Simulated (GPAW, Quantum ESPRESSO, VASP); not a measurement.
## One structure in several programs: Hf2Hg (I4/mmm, 3 atoms in the cell)

Self-consistent single point.

```
CELL_PARAMETERS angstrom
     -1.65105     1.65105     5.75282
      1.65105    -1.65105     5.75282
      1.65105     1.65105    -5.75282
ATOMIC_POSITIONS crystal
  Hf 0.66573 0.66573 0.00000
  Hf 0.33427 0.33427 0.00000
  Hg 0.00000 0.00000 0.00000
```

All programs got the same cell, k-point mesh and kind of occupations (in VASP's words: KPOINTS grid = 10 10 10; KPOINTS shift = 0 0 0; ISMEAR = 0; SIGMA = 0.05 eV); potentials, basis and cutoffs are each program's usual ones.

```csv
code,model,pressure (GPa),largest force (eV/Å),cutoff
VASP,"LDA (PZ), VASP's LDA PAW potentials (set 64)",-3.53,0.033,300 eV
Quantum ESPRESSO,"LDA (PZ), GBRV 1.5 ultrasoft (LDA) pseudopotentials",-3.67,0.013,40 Ry
GPAW,"LDA (Perdew-Wang 92), GPAW PAW datasets LDA (gpaw-data 1.0.1)",-2.98,0.047,600 eV
```

The spread over the programs that give each value: pressure within 0.69 GPa; size of the largest force within 0.034 eV/Å. The forces themselves differ by more: on each Hf atom, Quantum ESPRESSO's points the opposite way to VASP's and GPAW's.

The starting cell comes from a database of computed structures (which also holds hypothetical and non-ambient phases and stackings), without a prior relaxation at this level. Its lattice was rescaled by a random factor within 2.5 % of one. On VASP's run: Spin-orbit coupling is off. In the base run, with a pressure of about -4 GPa the cell is away from its equilibrium volume at this level.

Task: Why do the programs differ, and what cannot be compared?

Result: Differences of this kind can come from the potentials, where these differ, and from what each basis and cutoff leave unconverged. The valence holds different numbers of electrons (VASP 32, Quantum ESPRESSO 36, GPAW 42). The zero of total energies and Fermi levels follows the potentials and each program's conventions, so they are not compared here.

VASP's run is marked for a possible Pulay error in its stress at this cutoff; no cutoff test was made.

Left out of this page: unnamed code, ABINIT, Elk, FLEUR and SIESTA (not drawn, or without a comparable value).
